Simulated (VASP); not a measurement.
Calculation: PBE GGA, VASP's PBE PAW potentials (set 64) (plane waves; VASP).

Input for VASP

**INCAR**
```
SYSTEM = CdI2
PREC = Accurate
ENCUT = 800
EDIFF = 1E-6
NELM = 100
ALGO = Normal
LREAL = .FALSE.
LASPH = .TRUE.
ISMEAR = 0
SIGMA = 0.05
GGA = PE
LMAXMIX = 4
LWAVE = .FALSE.
LCHARG = .FALSE.
ISIF = 2
```

POSCAR:
```
CdI2
4.240
  0.5000000000  -0.8660254717   0.0000000000
  0.5000000000   0.8660254717   0.0000000000
  0.0000000000   0.0000000000   1.6179245283
Cd I
1 2
Cart
  0.0000000000   0.0000000000   0.0000000000
  0.5000000000   0.2886757346   0.4028632075
  0.5000000000  -0.2886757346   1.2150613208
```

File KPOINTS:
```
Regular mesh
0
G
 6 6 3
0 0 0
```

POTCAR, in this order: Cd I (PBE.64 set). Program: vasp_std.

Question: What does the run give for the energy per atom (σ→0), pressure?

Answer: 
| Quantity | Value |
|---|---|
| energy per atom (σ→0) | -1.827 eV/atom |
| pressure | 2.09 GPa |

OSZICAR:
```
...
DAV:   7    -0.548151377349E+01    0.23459E-01   -0.24725E-01   671   0.332E+00    0.214E+00
DAV:   8    -0.548092497064E+01    0.58880E-03   -0.33094E-02   613   0.221E+00    0.447E-01
DAV:   9    -0.548080010157E+01    0.12487E-03   -0.31432E-03   678   0.662E-01    0.148E-01
DAV:  10    -0.548082909422E+01   -0.28993E-04   -0.35458E-04   653   0.203E-01    0.358E-02
DAV:  11    -0.548083788273E+01   -0.87885E-05   -0.26196E-05   761   0.472E-02    0.167E-02
DAV:  12    -0.548083909354E+01   -0.12108E-05   -0.25663E-06   598   0.157E-02    0.789E-03
DAV:  13    -0.548083930181E+01   -0.20827E-06   -0.10949E-06   483   0.824E-03
   1 F= -.54808393E+01 E0= -.54808393E+01  d E =-.547603E-14
```

The compound is CdI2 in the 1T layered structure. The cell was not relaxed at this level. The run is one of a series of settings (ENCUT = 800 against the base run), some of them coarse on purpose.
